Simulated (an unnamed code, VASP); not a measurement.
**TeMoS in two plane-wave programs**

Wanted: the spread between two codes on one cell, functional and k mesh. The cell is taken from a series of runs on this material, whose earlier steps may have relaxed, scaled, displaced or heated it; both programs get it as it stands.

Program: the unnamed code. Level of theory: plane waves, with VASP 6.6.1 beside it; PBEsol. Results are calculated unless marked as measured.

### 1. The starting structure

The cell holds 3 atoms: 1 Mo, 1 S and 1 Te. Cell: a = 3.414 Å, b = 3.339 Å, c = 30.400 Å, α = 90.0°, β = 90.0°, γ = 120.7°. Vacuum lies along c.

### 2. The unnamed code: zone-centre phonons, PBEsol, pair 1

The unnamed code runs on its PAW soft_1 files.

Second derivatives magnify differences that forces hide, and they need a tight electronic threshold.

The input, input.yaml:

```yaml
crystal:
  lattice:
    - [3.4137527666, 0.0, 0.0]
    - [-1.7068763833, 2.8702879788, 0.0]
    - [0.0, 0.0, 30.4]
  atoms:
    - { symbol: Mo, position: [0.3318764985, 0.6637529971, 0.3325139504] }
    - { symbol: S, position: [0.6674641327, 0.3349282655, 0.3802541674] }
    - { symbol: Te, position: [0.6673260354, 0.3346520707, 0.2707845138] }
  periodic: [true, true, false]
kpoints:
  mp_grid: { grid: [9, 9, 1] }
hamiltonian:
  xc: pbesol
  pseudopotentials: { kind: paw, paw: { folder: soft_1 }, xc_functional: pbe }
scf:
  occupations: { method: fixed }
output:
  eigenvalues: true
phonons:
  method: dfpt
```

Command:

```sh
> dft run input.yaml --threads 4 --pin off --max-ram 16384MiB --backend cpu --events-out ev --progress --plain --runs-dir out
```

Numbers of over 12 decimals in the logs are rounded to 6 here.

Output:

```text
zone centre: on kpoints.mp_grid the ground state, and the responses unless they are solved on pairs of k-points, stand on 25 of the mesh's 81 k-points, reduced under 2 symmetry operations, with k and −k counted as one. Each operation leaves every solved displacement unchanged or reverses it
Engine: dft, x86_64-unknown-linux-gnu
Pseudopotentials: kind: paw
Pseudopotential: Mo, paw, valence charge 14, recommended cutoff 420 eV (normal), soft_1/Mo.paw
Pseudopotential: S, paw, valence charge 6, recommended cutoff 420 eV (normal), soft_1/S.paw
Pseudopotential: Te, paw, valence charge 16, recommended cutoff 420 eV (normal), soft_1/Te.paw
Functional definition: PBEsol
  exchange = pbesol_x
  correlation = pbesol_c
Crystal: 3 atoms, lattice volume = 297.873 Å³
Basis set: ecut = 420 eV, 5877 PW (Γ), exchange–correlation on 48×48×432 points (8 copies of the dense FFT grid, shifted against one another)
Bands: 22, of which v1, the nominal top of the filled ones, is band 18 counted from 1 (17 counted from 0)
Symmetry: 2 space group operations
k-points: 25 of 81 (time reversal used)
Non-local potential: Mo, projectors of the file, l = 0: 3, l = 1: 2, l = 2: 2, l = 3: 1
Non-local potential: S, projectors of the file, l = 0: 2, l = 1: 2, l = 2: 1
Non-local potential: Te, projectors of the file, l = 0: 2, l = 1: 2, l = 2: 2, l = 3: 1
PAW form: soft (Blöchl's): semilocal exchange-correlation on the pseudo side does not see the compensation charge
PAW frozen core: Mo, regenerated for the run's functional, and the local potential with it (the file was generated under x = pbe(κ = 0.804, μ = 0.219515), c = pbe(β = 0.066725))
PAW frozen core: S, regenerated for the run's functional, and the local potential with it (the file was generated under x = pbe(κ = 0.804, μ = 0.219515), c = pbe(β = 0.066725))
PAW frozen core: Te, regenerated for the run's functional, and the local potential with it (the file was generated under x = pbe(κ = 0.804, μ = 0.219515), c = pbe(β = 0.066725))
PAW one-centre angular grid: Mo, 590 points (default); XC on 64 Gauss nodes
PAW one-centre angular grid: S, 110 points (default); XC on 64 Gauss nodes
PAW one-centre angular grid: Te, 590 points (default); XC on 64 Gauss nodes
Initial density: superposition of atomic densities (neutral atoms: chi_scale 0, normalization atom)
Initial wavefunctions: pseudopotential atomic-orbital guess
Functional: x = pbesol(κ = 0.804, μ = 0.123457), c = pbesol(β = 0.046)
SCF iter   1: F=—  HF=-12686.804266 eV  |F-HF|=—  |Δ(HF+E_count)|=         —  Δρ=3.16e-2  dr2=5.25e0  ethr=3.10e-3  ⟨swp⟩=7.9  Hψ=3405  notcnv=0  defer=41
preconditioner: auto → Resta (q_TF=auto, 1.918 Å⁻¹)  ε∞=2.3  [insulator: Δε(μ)=1.291 eV  Ē_g=8.040 eV  n_scr=18 (ndim 8)  ℏωp=9.1 eV  f_vac=0.753  ε∞_Penn≈2.3  vacuum switching on, ρ_ref=4.7e-3 e/Å³]
SCF iter   2: F=—  HF=-12686.289327 eV  |F-HF|=—  |Δ(HF+E_count)|=   5.15e-1  Δρ=2.21e-2  dr2=5.85e0  ethr=3.10e-3  ⟨swp⟩=4.8  Hψ=1725  notcnv=0  defer=47
SCF iter   3: F=—  HF=-12685.668577 eV  |F-HF|=—  |Δ(HF+E_count)|=   6.21e-1  Δρ=9.08e-3  dr2=3.82e-1  ethr=3.10e-3  ⟨swp⟩=4.6  Hψ=1338  notcnv=0  defer=48
SCF iter   4: F=—  HF=-12685.625430 eV  |F-HF|=—  |Δ(HF+E_count)|=   4.31e-2  Δρ=4.53e-3  dr2=2.31e-1  ethr=1.06e-3  ⟨swp⟩=4.2  Hψ=995  notcnv=0  defer=50
SCF iter   5: F=—  HF=-12685.605602 eV  |F-HF|=—  |Δ(HF+E_count)|=   1.98e-2  Δρ=2.01e-3  dr2=1.79e-2  ethr=6.42e-4  ⟨swp⟩=3.1  Hψ=837  notcnv=0  defer=50
SCF iter   6: F=—  HF=-12685.605454 eV  |F-HF|=—  |Δ(HF+E_count)|=   1.48e-4  Δρ=7.72e-4  dr2=2.49e-3  ethr=4.96e-5  ⟨swp⟩=3.5  Hψ=1122  notcnv=0  defer=50
SCF iter   7: F=—  HF=-12685.605440 eV  |F-HF|=—  |Δ(HF+E_count)|=   1.37e-5  Δρ=2.60e-4  dr2=3.31e-4  ethr=6.92e-6  ⟨swp⟩=3.6  Hψ=1208  notcnv=0  defer=50
SCF iter   8: F=—  HF=-12685.605420 eV  |F-HF|=—  |Δ(HF+E_count)|=   2.03e-5  Δρ=6.54e-5  dr2=2.11e-5  ethr=9.19e-7  ⟨swp⟩=3.3  Hψ=1059  notcnv=0  defer=50
SCF iter   9: F=—  HF=-12685.605431 eV  |F-HF|=—  |Δ(HF+E_count)|=   1.06e-5  Δρ=2.30e-5  dr2=2.70e-6  ethr=5.86e-8  ⟨swp⟩=3.2  Hψ=1160  notcnv=0  defer=50
SCF iter  10: F=—  HF=-12685.605420 eV  |F-HF|=—  |Δ(HF+E_count)|=   1.02e-5  Δρ=1.04e-5  dr2=4.11e-7  ethr=7.50e-9  ⟨swp⟩=2.8  Hψ=970  notcnv=0  defer=49
SCF iter  11: F=—  HF=-12685.605420 eV  |F-HF|=—  |Δ(HF+E_count)|=   4.40e-8  Δρ=1.94e-6  dr2=2.21e-8  ethr=1.14e-9  ⟨swp⟩=3.8  Hψ=1256  notcnv=0  defer=49
SCF iter  12: F=—  HF=-12685.605420 eV  |F-HF|=—  |Δ(HF+E_count)|=   3.39e-9  Δρ=4.15e-7  dr2=1.05e-9  ethr=6.14e-11  ⟨swp⟩=4.2  Hψ=1293  notcnv=0  defer=49
SCF iter  13: F=-12685.605420 eV  HF=-12685.605420 eV  |F-HF|=6.37e-11  |Δ(HF+E_count)|=  1.62e-10  Δρ=1.60e-7  dr2=8.77e-11  ethr=1.00e-12  ⟨swp⟩=19.0  Hψ=6738  notcnv=0
SCF 1 converged in 13 iterations: F = -12685.605420 eV  dr2 = 8.77e-11
  greatest PAW one-centre occupation: 0.999 electrons in one spin orbital (limit 2), on the Mo atom at site 0 (counted from 0), in its partial waves of l = 0
DFPT response loops at Γ: preconditioner auto → none (the input reference at scf.mixing.eps_inf says where Resta's filter doesn't serve); β = 0.50; Broyden in place of MSR1
SCF converged after 13 iterations
Free energy (F): -12685.605420 eV
Harris-Foulkes:  -12685.605420 eV  (|F-HF|=6.37e-11)
Internal energy: -12685.605420 eV  (E = F + TS)
E sigma→0 (E₀):  -12685.605420 eV
Fermi energy:    -5.123949 eV
--- Per-component energies (eV) ---
  E_band       = -976.077151
  E_kinetic    = 700.733634
  E_local      = -74926.246936  (includes V_loc(G=0)·N_el)
  E_nonlocal   = 254.249218
  E_hartree    = 36983.399764
  E_xc         = -384.686937
  E_vxc        = -403.621757  (∫ρ·V_xc dr)
  E_paw        = -8340.956063  (= ΣΔE_a)
  E_vpaw       = -567.990161  (= ΣTr[D̂ρ^β])
  E_aug_tail   = 0.000131  (compensation charges beyond the density's cutoff)
  E_ewald      = 33027.255709
  E_core_change = 0.646061  (= ΣΔE_core)
  E_smearing   = -0.000000  (= −TS)
  E_closure    = 0.000000  (closes the sum)
  Σ components = -12685.605420   (vs F -12685.605420, Δ=0.00e0)
--- Band table (eV; the first three rows and the last of 25) ---
  k-point 0: bands = [... 14 lower, -7.6801, -6.4269, -6.2172, -5.1239, -2.7682, -2.6155 (-2.6155°), -1.8036, -1.5140]
  k-point 1: bands = [... 14 lower, -7.5719, -6.5866, -6.4352, -5.1970, -2.8693, -2.7073, -2.4573, -1.9947]
  k-point 2: bands = [... 14 lower, -8.0605, -6.8677, -6.6983, -5.6584, -3.6518, -3.1056, -2.7056, -1.8482]
  k-point 24: bands = [... 14 lower, -8.4351, -7.9272, -6.8606, -5.8250, -3.9337, -3.5877, -2.5824, -1.6323]
  ° read free of the cell's end (the report's vacuum.weakly_bound_levels)
--- Phonons (Γ-DFPT): 9 representative perturbations + reference, on 25 of 81 k-points (Σ response iterations 40) ---
  k mesh reduced under 2 symmetry operations, with k and −k counted as one. Each operation leaves every solved displacement unchanged or reverses it
  ASR residual: 3.037e-4 → 0.000e0 eV/Å²; symmetrization residual: 1.927e-5 eV/Å²
  ASR residual per site (eV/Å²): 2.96e-4 1.19e-4 3.04e-4
  Γ frequencies (cm⁻¹): 0.00 0.00 0.00 161.01 162.16 231.89 326.75 332.69 409.50
  non-analytic LO–TO correction: not included (Born effective charges unavailable; polar crystals: no LO–TO splitting at Γ)
```

The job ended after 27 s (4 threads of Intel Xeon 6975P-C (Granite Rapids), shared host; peak memory 1.1 GiB).

Reading the cycles: dr2 is the Hartree energy of the density residual (eV), the measure of convergence; HF is the Harris–Foulkes estimate of the energy, which meets the free energy F at convergence.

(Continued in part 2 of 3.)

[Lines on the potential files, build, host, timing and source positions are cut from VASP's logs without a mark.]

[Logs are printed without paths, hosts, clocks, repeated set-up lines and the standing remarks that a program may print on its own settings, such as how far it seeks lower states.]

[Hosts, paths, dates, database ids (printed as entryN), source tags and the programs' standing remarks are cut or masked in the printed files.]

[VASP runs that did not converge can be left out without a line of their own.]
